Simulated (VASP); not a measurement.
Given:

```yaml
crystal:
  lattice:
    - [0.00000, 3.60223, 3.60223]
    - [3.60223, 0.00000, 3.60223]
    - [3.60223, 3.60223, 0.00000]
  atoms:
    - { symbol: K, position: [0.25000, 0.25000, 0.25000] }
    - { symbol: K, position: [0.75000, 0.75000, 0.75000] }
    - { symbol: S, position: [0.00000, 0.00000, 0.00000] }
```

The numbers are results of PBEsol GGA, VASP's PBE PAW potentials (set 64) (plane waves; VASP), not measurements. Numerical set-up: 520 eV cut-off, 5×5×5 Γ-centred mesh, Gaussian smearing of 0.050 eV, potentials K_sv S.

Task: Give the stress tensor in GPa (positive for a compressed cell).

Result: 
```
1.31  0.00  0.00
0.00  1.31  0.00
0.00  0.00  1.31
```
The pressure is its mean diagonal, 1.31 GPa.

The compound is K2S in the antifluorite structure. This cell is one point of a volume scan, at 0.94 of the reference volume.
